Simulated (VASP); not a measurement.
These are PBE GGA, VASP's PBE PAW potentials (set 64) (plane waves; VASP) values and carry that method's errors.

VASP input:

File KPOINTS:
```
Automatic
0
G
 5 5 7
```

### INCAR
```
SYSTEM = ZnF2
PREC = Accurate
ENCUT = 400
EDIFF = 1E-6
NELM = 100
ALGO = Normal
LREAL = .FALSE.
LASPH = .TRUE.
ISMEAR = -1
SIGMA = 0.05
GGA = PE
LMAXMIX = 4
LWAVE = .FALSE.
LCHARG = .FALSE.
ISIF = 2
```

File POSCAR:
```
ZnF2
1.0
  4.7235000000   0.0000000000   0.0000000000
  0.0000000000   4.7235000000   0.0000000000
  0.0000000000   0.0000000000   3.1456500000
Zn F
2 4
direct
  0.0083740000   0.0261450000  -0.0076870000
  0.4934490000   0.5013050000   0.4961220000
  0.3018420000   0.2823000000  -0.0004700000
  0.8089070000   0.1913910000   0.4825490000
  0.1933620000   0.7971130000   0.5239030000
  0.6940660000   0.7017460000   0.0055840000
```

POTCAR, in this order: Zn F (PBE.64 set). Program: vasp_std.

At this cut-off the stress carries a Pulay error, which pulls relaxed volumes low.

Q: Predict the energy per atom (σ→0), pressure, largest force, band gap (on the k-mesh).

A: 
```
Property                          Result
------------------------  --------------
energy per atom (σ→0)     -3.838 eV/atom
band gap (on the k-mesh)         3.36 eV
pressure                       -3.82 GPa
largest force                 2.221 eV/Å
```

**OSZICAR**
```
...
DAV:  11    -0.230274510304E+02   -0.23588E-03   -0.22180E-02  7117   0.220E+00    0.925E-02
DAV:  12    -0.230276974339E+02   -0.24640E-03   -0.20953E-03  5981   0.512E-01    0.539E-02
DAV:  13    -0.230277047902E+02   -0.73563E-05   -0.40568E-04  6443   0.546E-01    0.470E-02
DAV:  14    -0.230276936813E+02    0.11109E-04   -0.20872E-04  7905   0.168E-01    0.116E-02
DAV:  15    -0.230276963675E+02   -0.26862E-05   -0.38239E-05  6835   0.115E-01    0.121E-02
DAV:  16    -0.230276947154E+02    0.16521E-05   -0.98566E-06  6887   0.692E-02    0.613E-03
DAV:  17    -0.230276943739E+02    0.34154E-06   -0.86130E-07  3092   0.109E-02
   1 F= -.23027694E+02 E0= -.23027694E+02  d E =-.576415E-10
```

The structure is a typed ZnF2 crystal (P4_2/mnm). The cell was not relaxed at this level, atoms are displaced from their ideal sites.
